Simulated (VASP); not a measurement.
Method: LDA (Ceperley-Alder, Perdew-Zunger), VASP's LDA PAW potentials (set 64) (plane waves; VASP).

A VASP calculation is set up with these files.

**INCAR**
```
SYSTEM = Si
PREC = Accurate; ENCUT = 500; LREAL = F
LASPH = T
EDIFF = 1E-6; NELM = 100; ALGO = Normal
ISMEAR = 1; SIGMA = 0.1
IBRION = 2; NSW = 40; ISIF = 3
EDIFFG = -0.02; PSTRESS = 450
LWAVE = F; LCHARG = F
```

POSCAR:
```
Si
1.0
  0.0000000000   2.4697891344   2.4697891344
  2.4697891344   0.0000000000   2.4697891344
  2.4697891344   2.4697891344   0.0000000000
Si
2
Cartesian
  2.4697891344   2.4697891344   0.0000000000
  1.2348945672   1.2348945672   1.2348945672
```

KPOINTS:
```
Automatic mesh
0
Gamma
13 13 13
0 0 0
```

POTCAR, in this order: Si (LDA.64 set). Program: vasp_std.

Output

File OSZICAR:
```
       N       E                     dE             d eps       ncg     rms          rms(c)
DAV:   1     0.705276186916E+01    0.70528E+01   -0.34768E+03  1344   0.774E+02
DAV:   2    -0.111522519723E+02   -0.18205E+02   -0.17568E+02  2024   0.867E+01
DAV:   3    -0.113821422875E+02   -0.22989E+00   -0.22992E+00  1720   0.122E+01
DAV:   4    -0.113830890381E+02   -0.94675E-03   -0.94675E-03  2168   0.833E-01
DAV:   5    -0.113830902694E+02   -0.12313E-05   -0.12309E-05  1824   0.197E-02    0.718E+00
DAV:   6    -0.110165293082E+02    0.36656E+00   -0.29641E-01  1472   0.289E+00    0.442E+00
DAV:   7    -0.108773919804E+02    0.13914E+00   -0.42907E-01  1632   0.352E+00    0.706E-01
DAV:   8    -0.108769059601E+02    0.48602E-03   -0.15434E-02  1480   0.902E-01    0.123E-01
DAV:   9    -0.108766440935E+02    0.26187E-03   -0.12388E-03  1968   0.211E-01    0.823E-02
DAV:  10    -0.108766384778E+02    0.56158E-05   -0.52151E-05  1656   0.532E-02    0.914E-02
DAV:  11    -0.108766383231E+02    0.15463E-06   -0.10786E-06  1584   0.978E-03
   1 F= -.24138875E+01 E0= -.24138655E+01  d E =-.241389E+01
```

File OUTCAR:
```
------------------------ aborting loop because EDIFF is reached ----------------------------------------
  FORCE on cell =-STRESS in cart. coord.  units (eV):
  Direction    XX          YY          ZZ          XY          YZ          ZX
  --------------------------------------------------------------------------------------
  Total        8.4434450      8.4434450      8.4434450      0.0000000      0.0000000     -0.0000000
  in kB      448.9734304    448.9734304    448.9734304      0.0000000      0.0000000     -0.0000000
  external PRESSURE =      -1.0265696 kB  Pullay stress =     450.0000000 kB
  volume of cell :       30.13
      direct lattice vectors                 reciprocal lattice vectors
     0.000000000  2.469789134  2.469789134    -0.202446433  0.202446433  0.202446433
     2.469789134  0.000000000  2.469789134     0.202446433 -0.202446433  0.202446433
     2.469789134  2.469789134  0.000000000     0.202446433  0.202446433 -0.202446433
 POSITION                                       TOTAL-FORCE (eV/Angst)
 -----------------------------------------------------------------------------------
      0.00000      0.00000      0.00000         0.000000      0.000000      0.000000
      1.23489      1.23489      1.23489        -0.000000     -0.000000     -0.000000
 -----------------------------------------------------------------------------------
    total drift:                                0.000000      0.000000     -0.000000
  FREE ENERGIE OF THE ION-ELECTRON SYSTEM (eV)
  ---------------------------------------------------
  free  energy   TOTEN  =       -10.8766383231 eV

  energy  without entropy=      -10.8765722385  energy(sigma->0) =      -10.87661629
  enthalpy is  TOTEN    =        -2.4138874941 eV   P V=        8.4627508290

 reached required accuracy - stopping structural energy minimisation
```
(Selected blocks of OUTCAR.)

The compound is Si in the diamond structure. It was relaxed first under an external pressure of 45 GPa. Real silicon has left this structure for denser metallic phases well below that pressure; here symmetry holds the diamond structure, so the cell is hypothetical.
